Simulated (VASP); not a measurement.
Calculation: PBEsol GGA with spin-orbit coupling, VASP's PBE PAW potentials (set 64) (plane waves; VASP).

Input for VASP

### POSCAR
```
Hg
1
   -2.8237770000     2.8237770000     1.5406870000
    2.8237770000    -2.8237770000     1.5406870000
    2.8237770000     2.8237770000    -1.5406870000
Hg
2
Direct
  0.7500000000   0.2500000000   0.5000000000
  0.0000000000   0.0000000000   0.0000000000
```

KPOINTS:
```
Automatic mesh
0
Gamma
8 8 8
0 0 0
```

**INCAR**
```
NELM = 100
LMAXMIX = 6   # l cut-off of mixed one-centre charges
SIGMA = 0.1
MAGMOM = 6*0.0
ISMEAR = 0   # Gaussian
ALGO = Normal
GGA = PS   # PBEsol
LCHARG = .FALSE.
EDIFF = 1E-6   # SCF stop (eV)
SYSTEM = Hg
LASPH = .TRUE.
ENCUT = 300   # plane-wave cut-off (eV)
LWAVE = .FALSE.
ISIF = 2   # forces and stress, cell fixed
PREC = Accurate
LREAL = .FALSE.
LSORBIT = .TRUE.
LORBIT = 11
LNONCOLLINEAR = .TRUE.
GGA_COMPAT = .FALSE.
```

POTCAR, in this order: Hg (PBE.64 set). Program: vasp_ncl.

Output of the run:

**OSZICAR**
```
       N       E                     dE             d eps       ncg     rms          rms(c)
DAV:   1     0.140542344514E+03    0.14054E+03   -0.90568E+03  3808   0.943E+02
DAV:   2     0.193539607039E+01   -0.13861E+03   -0.13175E+03  4096   0.311E+02
DAV:   3    -0.178195697155E+01   -0.37174E+01   -0.36974E+01  4456   0.558E+01
DAV:   4    -0.179083869461E+01   -0.88817E-02   -0.88802E-02  4024   0.239E+00
DAV:   5    -0.179085653774E+01   -0.17843E-04   -0.17843E-04  4296   0.110E-01    0.911E+00
DAV:   6    -0.167028229533E+01    0.12057E+00   -0.28107E-01  4088   0.633E+00    0.625E+00
DAV:   7    -0.165828402892E+01    0.11998E-01   -0.26797E-02  4072   0.151E+00    0.370E+00
DAV:   8    -0.165598994805E+01    0.22941E-02   -0.45104E-03  4096   0.627E-01    0.751E-01
DAV:   9    -0.165550235644E+01    0.48759E-03   -0.29693E-03  3856   0.674E-01    0.607E-02
DAV:  10    -0.165551895199E+01   -0.16596E-04   -0.21335E-05  4216   0.442E-02    0.216E-02
DAV:  11    -0.165552642130E+01   -0.74693E-05   -0.49268E-06  3984   0.220E-02    0.105E-02
DAV:  12    -0.165552648630E+01   -0.64996E-07   -0.42943E-07  2136   0.772E-03
   1 F= -.16555265E+01 E0= -.16541499E+01  d E =-.275309E-02  mag=    -0.0000     0.0000     0.0000
```

**OUTCAR**
```
------------------------ aborting loop because EDIFF is reached ----------------------------------------
  FORCE on cell =-STRESS in cart. coord.  units (eV):
  Direction    XX          YY          ZZ          XY          YZ          ZX
  --------------------------------------------------------------------------------------
  Total       -0.0124614     -0.0124614     -0.6422805      0.0000000      0.0000000      0.0000000
  in kB       -0.4062962     -0.4062962    -20.9411286      0.0000000      0.0000000      0.0000000
  external PRESSURE =      -7.2512403 kB  Pullay stress =       0.0000000 kB
  volume of cell :       49.14
      direct lattice vectors                 reciprocal lattice vectors
    -2.823777000  2.823777000  1.540687000     0.000000000  0.177067807  0.324530550
     2.823777000 -2.823777000  1.540687000     0.177067807  0.000000000  0.324530550
     2.823777000  2.823777000 -1.540687000     0.177067807  0.177067807  0.000000000
 POSITION                                       TOTAL-FORCE (eV/Angst)
 -----------------------------------------------------------------------------------
     -0.00000      2.82378      0.77034         0.000000      0.000000     -0.000000
      0.00000      0.00000      0.00000        -0.000000     -0.000000      0.000000
 -----------------------------------------------------------------------------------
    total drift:                                0.000000      0.000000      0.000000
  FREE ENERGIE OF THE ION-ELECTRON SYSTEM (eV)
  ---------------------------------------------------
  free  energy   TOTEN  =        -1.6555264863 eV

  energy  without entropy=       -1.6527733939  energy(sigma->0) =       -1.65414994

 total charge

# of ion       s       p       d       tot
------------------------------------------
    1        0.887   0.273   9.295  10.455
    2        0.887   0.273   9.295  10.455
--------------------------------------------------
tot          1.774   0.545  18.591  20.910

 magnetization (x)

# of ion       s       p       d       tot
------------------------------------------
    1        0.000   0.000  -0.000  -0.000
    2        0.000   0.000  -0.000  -0.000
--------------------------------------------------
tot          0.000   0.000  -0.000  -0.000

 magnetization (y)

# of ion       s       p       d       tot
------------------------------------------
    1        0.000   0.000   0.000   0.000
    2        0.000   0.000   0.000   0.000
--------------------------------------------------
tot          0.000   0.000   0.000   0.000

 magnetization (z)

# of ion       s       p       d       tot
------------------------------------------
    1        0.000  -0.000   0.000   0.000
    2        0.000  -0.000   0.000  -0.000
--------------------------------------------------
tot          0.000  -0.000   0.000   0.000

 Ion:    1  E_soc:     -0.5387969

 Ion:    2  E_soc:     -0.5387969
```
(Selected blocks of OUTCAR.)

The structure was generated: Hg was put into an ordered model structure, which need not be its known phase. The cell was not relaxed at this level. The run is one of a series of settings (GGA_COMPAT = .FALSE., LNONCOLLINEAR = .TRUE., LSORBIT = .TRUE., MAGMOM = 0.0 0.0 0.0 0.0 0.0 0.0, program vasp_ncl against the base run), some of them coarse on purpose. The stress and pressure at this cut-off carry a Pulay error from the incomplete plane-wave basis. The zero printed as Pullay stress is only the PSTRESS setting, not an estimate of that error.
